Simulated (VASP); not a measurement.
VASP runs on ZnSnP₂ (space group I-42d) share one base input (PBE GGA, plane waves, VASP's PBE PAW potentials (set 64)) and change the settings named in each case.

KPOINTS:
```
Automatic
0
gamma
  4 4 4
0 0 0
```

### INCAR
```
ALGO=Normal
EDIFF=1E-6
ENCUT=300
GGA=PE
ISIF=2
ISMEAR=0
LASPH=.True.
LCHARG=.False.
LMAXMIX=4
LREAL=.False.
LWAVE=.False.
NELM=100
PREC=Accurate
SIGMA=0.01
SYSTEM=ZnSnP2
```

**POSCAR**
```
ZnSnP2
1.0
 -2.8525520000   2.8525520000   5.7199240000
  2.8525520000  -2.8525520000   5.7199240000
  2.8525520000   2.8525520000  -5.7199240000
Zn Sn P
2 2 4
Cart
 -0.0000000000   2.8525520000   2.8599620000
  0.0000000000   0.0000000000   0.0000000000
  2.8525520000   0.0000000000   2.8599620000
  0.0000000000   0.0000000000   5.7199240000
  1.3043008765   1.4262760000   1.4299810000
 -1.4262760000   1.5482511235   4.2899430000
  1.5482511235   1.4262760000   7.1499050000
  4.2788280000   1.3043008765  -1.4299810000
```

POTCAR, in this order: Zn Sn_d P (PBE.64 set). Program: vasp_std.

```tsv
change	E (eV/atom)	P (GPa)	largest force (eV/Å)	gap on the mesh (eV)
base run	-4.1301	-0.31	0.016	0.69
GGA removed, POTCAR Zn Sn_d P (LDA.64 set)	-4.7594	-4.75	0.080	0.52
GGA_COMPAT = .FALSE., LNONCOLLINEAR = .TRUE., LSORBIT = .TRUE., MAGMOM = 0.0 0.0 0.0 0.0 0.0 0.0 0.0 0.0 0.0 0.0 0.0 0.0 0.0 0.0 0.0 0.0 0.0 0.0 0.0 0.0 0.0 0.0 0.0 0.0, program vasp_ncl	-4.1435	-0.33	0.015	0.66
KPOINTS 6×6×6 Γ-centred mesh	-4.1316	-0.29	0.021	0.69
```
 Energies of different potentials or functionals have different zeros.

The structure comes from a computed database's ZnSnP2 entry; how it stands against other phases isn't given here. The cell was not relaxed at this level.
